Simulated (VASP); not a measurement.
Calculation: PBE GGA, VASP's PBE PAW potentials (set 64) (plane waves; VASP 6.6.1).

Input for VASP

**KPOINTS**
```
Automatic mesh
0
Gamma
17 17 17
0 0 0
```

INCAR:
```
ALGO=Normal
EDIFF=1E-7
ENCUT=520
GGA=PE
ISIF=2
ISMEAR=-5
LASPH=.TRUE.
LCHARG=.TRUE.
LMAXMIX=4
LORBIT=11
LREAL=.FALSE.
LWAVE=.FALSE.
NEDOS=601
NELM=100
PREC=Accurate
SYSTEM=VN
```

### POSCAR
```
VN
1
   -0.0000000000     2.0600441774     2.0600441774
    2.0600441774    -0.0000000000     2.0600441774
    2.0600441774     2.0600441774     0.0000000000
V N
1 1
Direct
  0.0000000000   0.0000000000   0.0000000000
  0.5000000000   0.5000000000   0.5000000000
```

POTCAR, in this order: V_sv N (PBE.64 set). Program: vasp_std.

The resulting files:

### OUTCAR
```
 ion  position               nearest neighbor table
   1  0.000  0.000  0.000-   2 2.06   2 2.06   2 2.06   2 2.06   2 2.06   2 2.06
   2  0.500  0.500  0.500-   1 2.06   1 2.06   1 2.06   1 2.06   1 2.06   1 2.06
  LATTYP: Found a face centered cubic cell.
 ALAT       =     4.1200883548
 Subroutine PRICEL returns:
 Original cell was already a primitive cell.
 Subroutine GETGRP returns: Found 48 space group operations
The static configuration has the point symmetry O_h .
The dynamic configuration has the point symmetry O_h .
 Subroutine INISYM returns: Found 48 space group operations
 Subroutine IBZKPT returns following result:
 Found    165 irreducible k-points:

 Following reciprocal coordinates:
            Coordinates               Weight
  0.000000  0.000000  0.000000      1.000000
  0.058824  0.000000  0.000000      8.000000
  0.117647  0.000000  0.000000      8.000000
  0.176471  0.000000  0.000000      8.000000
  0.235294  0.000000  0.000000      8.000000
  0.294118  0.000000  0.000000      8.000000
  0.352941  0.000000  0.000000      8.000000
  0.411765  0.000000  0.000000      8.000000
  0.470588  0.000000  0.000000      8.000000
  0.058824  0.058824  0.000000      6.000000
  0.117647  0.058824  0.000000     24.000000
  0.176471  0.058824  0.000000     24.000000
  0.235294  0.058824  0.000000     24.000000
  0.294118  0.058824  0.000000     24.000000
  0.352941  0.058824  0.000000     24.000000
  0.411765  0.058824  0.000000     24.000000
  0.470588  0.058824  0.000000     24.000000
 -0.470588  0.058824  0.000000     24.000000
 -0.411765  0.058824  0.000000     24.000000
 -0.352941  0.058824  0.000000     24.000000
 -0.294118  0.058824  0.000000     24.000000
 -0.235294  0.058824  0.000000     24.000000
 -0.176471  0.058824  0.000000     24.000000
 -0.117647  0.058824  0.000000     24.000000
 -0.058824  0.058824  0.000000     12.000000
  0.117647  0.117647  0.000000      6.000000
  0.176471  0.117647  0.000000     24.000000
  0.235294  0.117647  0.000000     24.000000
  0.294118  0.117647  0.000000     24.000000
  0.352941  0.117647  0.000000     24.000000
  0.411765  0.117647  0.000000     24.000000
  0.470588  0.117647  0.000000     24.000000
 -0.470588  0.117647  0.000000     24.000000
 -0.411765  0.117647  0.000000     24.000000
 -0.352941  0.117647  0.000000     24.000000
 -0.294118  0.117647  0.000000     24.000000
 -0.235294  0.117647  0.000000     24.000000
 -0.176471  0.117647  0.000000     24.000000
 -0.117647  0.117647  0.000000     12.000000
  0.176471  0.176471  0.000000      6.000000
   k-points           NKPTS =    165   k-points in BZ     NKDIM =    165   number of bands    NBANDS=     13
   number of dos      NEDOS =    601   number of ions     NIONS =      2
   total plane-waves  NPLWV =  13824
   dimension x,y,z NGX =    24 NGY =   24 NGZ =   24
   dimension x,y,z NGXF=    48 NGYF=   48 NGZF=   48
   ions per type =               1   1
   PREC   = accura    normal or accurate (medium, high low for compatibility)
   ISTART =      0    job   : 0-new  1-cont  2-samecut
   ICHARG =      2    charge: 1-file 2-atom 10-const
   ISPIN  =      1    spin polarized calculation?
   LNONCOLLINEAR =      F non collinear calculations
   LSORBIT =      F    spin-orbit coupling
   INIWAV =      1    electr: 0-lowe 1-rand  2-diag
   ENCUT  =  520.0 eV  38.22 Ry    6.18 a.u.   5.42  5.42  5.42*2*pi/ulx,y,z
   NELM   =    100;   NELMIN=  2; NELMDL= -5     # of ELM steps
   EDIFF  = 0.1E-06   stopping-criterion for ELM
   LREAL  =      F    real-space projection
   NLSPLINE    = F    spline interpolate recip. space projectors
   LMAXMIX     =    4 max onsite mixed and CHGCAR
...
```

OSZICAR:
```
       N       E                     dE             d eps       ncg     rms          rms(c)
DAV:   1     0.148542534165E+03    0.14854E+03   -0.10105E+04  4290   0.158E+03
DAV:   2    -0.169225152100E+02   -0.16547E+03   -0.16087E+03  4640   0.426E+02
DAV:   3    -0.245390474979E+02   -0.76165E+01   -0.75440E+01  4714   0.936E+01
DAV:   4    -0.246519625730E+02   -0.11292E+00   -0.11276E+00  4928   0.109E+01
DAV:   5    -0.246531866685E+02   -0.12241E-02   -0.12239E-02  4769   0.107E+00    0.300E+01
DAV:   6    -0.204729309812E+02    0.41803E+01   -0.32966E+01  5445   0.733E+01    0.993E+00
DAV:   7    -0.194539428563E+02    0.10190E+01   -0.86508E+00  5022   0.372E+01    0.973E+00
DAV:   8    -0.193239191485E+02    0.13002E+00   -0.83428E-01  4625   0.138E+01    0.130E+00
DAV:   9    -0.193026044904E+02    0.21315E-01   -0.58335E-02  4676   0.360E+00    0.350E-01
DAV:  10    -0.193016669227E+02    0.93757E-03   -0.53826E-03  4750   0.947E-01    0.318E-01
DAV:  11    -0.193014297863E+02    0.23714E-03   -0.19181E-03  4340   0.588E-01    0.139E-01
DAV:  12    -0.193014048947E+02    0.24892E-04   -0.42118E-04  4335   0.282E-01    0.561E-02
DAV:  13    -0.193013970064E+02    0.78883E-05   -0.43516E-05  4320   0.980E-02    0.466E-03
DAV:  14    -0.193013973947E+02   -0.38830E-06   -0.89761E-07  4717   0.112E-02    0.186E-03
DAV:  15    -0.193013972170E+02    0.17770E-06   -0.26981E-07  3138   0.794E-03    0.130E-03
DAV:  16    -0.193013971852E+02    0.31789E-07   -0.21164E-08  2145   0.186E-03
   1 F= -.19301397E+02 E0= -.19301397E+02  d E =0.000000E+00
```

File OUTCAR:
```
------------------------ aborting loop because EDIFF is reached ----------------------------------------
  FORCE on cell =-STRESS in cart. coord.  units (eV):
  Direction    XX          YY          ZZ          XY          YZ          ZX
  --------------------------------------------------------------------------------------
  Total       -0.0085045     -0.0085045     -0.0085045      0.0000000     -0.0000000      0.0000000
  in kB       -0.7792914     -0.7792914     -0.7792914      0.0000000     -0.0000000      0.0000000
  external PRESSURE =      -0.7792914 kB  Pullay stress =       0.0000000 kB
  volume of cell :       17.48
      direct lattice vectors                 reciprocal lattice vectors
     0.000000000  2.060044177  2.060044177    -0.242713242  0.242713242  0.242713242
     2.060044177  0.000000000  2.060044177     0.242713242 -0.242713242  0.242713242
     2.060044177  2.060044177  0.000000000     0.242713242  0.242713242 -0.242713242
  FREE ENERGIE OF THE ION-ELECTRON SYSTEM (eV)
  ---------------------------------------------------
  free  energy   TOTEN  =       -19.3013971852 eV

  energy  without entropy=      -19.3013971852  energy(sigma->0) =      -19.30139719

 total charge

# of ion       s       p       d       tot
------------------------------------------
    1        2.239   6.279   3.149  11.667
    2        1.246   2.514   0.000   3.760
--------------------------------------------------
tot          3.485   8.793   3.149  15.427
```
(Selected blocks of OUTCAR.)

For a metal the tetrahedron method with Blöchl corrections gives inexact stress and forces.

The compound is VN in the rock salt structure, which distorts at low temperature. It was relaxed first. The run is not spin-polarised, so no magnetic state was tried. VASP warned that the highest band is occupied, so more bands are needed.
